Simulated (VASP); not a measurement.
All values below come from optB86b-vdW, VASP's PBE PAW potentials (set 64) (plane waves; VASP).

Input for VASP

File KPOINTS:
```
k-points along high-symmetry lines
10
Line-mode
Reciprocal
  0.000000   0.000000   0.000000 ! GAMMA
  0.500000  -0.000000   0.000000 ! M

  0.500000  -0.000000   0.000000 ! M
  0.333333   0.333333   0.000000 ! K

  0.333333   0.333333   0.000000 ! K
  0.000000   0.000000   0.000000 ! GAMMA

  0.000000   0.000000   0.000000 ! GAMMA
  0.000000   0.000000   0.500000 ! A

  0.000000   0.000000   0.500000 ! A
  0.500000  -0.000000   0.500000 ! L

  0.500000  -0.000000   0.500000 ! L
  0.333333   0.333333   0.500000 ! H

  0.333333   0.333333   0.500000 ! H
  0.000000   0.000000   0.500000 ! A

  0.500000  -0.000000   0.500000 ! L
  0.500000  -0.000000   0.000000 ! M

  0.333333   0.333333   0.500000 ! H
  0.333333   0.333333   0.000000 ! K
```

### INCAR
```
SYSTEM  =  TiS2
PREC  =  Accurate; ENCUT  =  520; LREAL  =  .FALSE.
LASPH  =  .TRUE.; ICHARG  =  11
EDIFF  =  1E-7; NELM  =  100; ALGO  =  Normal
LMAXMIX  =  4
ISMEAR  =  0; SIGMA  =  0.05
GGA  =  MK; LUSE_VDW  =  .TRUE.; AGGAC  =  0.0
PARAM1  =  0.1234; PARAM2  =  1.0
LWAVE  =  .FALSE.; LCHARG  =  .FALSE.; LORBIT  =  11
```

POSCAR:
```
TiS2
1
    1.6906451508    -2.9282836621     0.0000000000
    1.6906451508     2.9282836621     0.0000000000
    0.0000000000     0.0000000000     5.6989391728
Ti S
1 2
Direct
  0.0000000000   0.0000000000   0.0000000000
  0.3333330000   0.6666670000   0.2506947583
  0.6666670000   0.3333330000   0.7493052417
```

POTCAR, in this order: Ti_sv S (PBE.64 set). Program: vasp_std. Read from the step before: CHGCAR.

The resulting files:

### OSZICAR
```
       N       E                     dE             d eps       ncg     rms          rms(c)
DAV:   1     0.204937520715E+03    0.20494E+03   -0.12246E+04  2880   0.153E+03
DAV:   2     0.379854277227E+01   -0.20114E+03   -0.19917E+03  3368   0.383E+02
DAV:   3    -0.130846359520E+02   -0.16883E+02   -0.16584E+02  4584   0.103E+02
DAV:   4    -0.136123522812E+02   -0.52772E+00   -0.51641E+00  3520   0.175E+01
DAV:   5    -0.136362999256E+02   -0.23948E-01   -0.23943E-01  4368   0.312E+00
DAV:   6    -0.136366195980E+02   -0.31967E-03   -0.31967E-03  3816   0.329E-01
DAV:   7    -0.136366274633E+02   -0.78652E-05   -0.78656E-05  4544   0.439E-02
DAV:   8    -0.136366275594E+02   -0.96186E-07   -0.95979E-07  3752   0.469E-03
   1 F= -.13636628E+02 E0= -.13634643E+02  d E =-.396876E-02
```

OUTCAR:
```
 val. band max:        5.6386092046   @ k =   0.0000   0.0000   0.1667

 cond. band min:       5.6587576215   @ k =   0.5000   0.0000   0.2222



 k-point     1 :       0.0000    0.0000    0.0000
  band No.  band energies     occupation
      1     -51.9151      2.00000
      2     -28.2536      2.00000
      3     -28.2042      2.00000
      4     -28.2042      2.00000
      5      -8.2443      2.00000
      6      -6.5543      2.00000
      7       0.1282      2.00000
      8       2.7994      2.00000
      9       2.7994      2.00000
     10       5.4950      1.99995
     11       5.6855      0.18758
     12       5.6855      0.18750
     13       6.0377      0.00000
     14       6.0378      0.00000
     15       6.4057      0.00000
     16       9.0231      0.00000

 k-point     2 :       0.0556    0.0000    0.0000
  band No.  band energies     occupation
      1     -51.9147      2.00000
      2     -28.2528      2.00000
      3     -28.2085      2.00000
      4     -28.2052      2.00000
      5      -8.2067      2.00000
      6      -6.5455      2.00000
      7       0.1747      2.00000
      8       2.7237      2.00000
      9       2.8128      2.00000
     10       5.2825      2.00000
     11       5.4321      2.00000
     12       5.5035      1.99987
     13       6.1687      0.00000
     14       6.2762      0.00000
     15       6.4903      0.00000
     16       8.9306      0.00000

 k-point     3 :       0.1111    0.0000    0.0000
  band No.  band energies     occupation
      1     -51.9135      2.00000
      2     -28.2504      2.00000
      3     -28.2209      2.00000
      4     -28.2080      2.00000
      5      -8.0958      2.00000
      6      -6.5203      2.00000
      7       0.3121      2.00000
      8       2.5283      2.00000
      9       2.8497      2.00000
     10       4.5832      2.00000
     11       5.0723      2.00000
     12       5.4727      2.00000
     13       6.1702      0.00000
     14       6.5862      0.00000
...
```

The density is held fixed in this step, so its total energy and stress have no physical meaning.

The compound is TiS2 in the 1T layered structure. It was relaxed first.
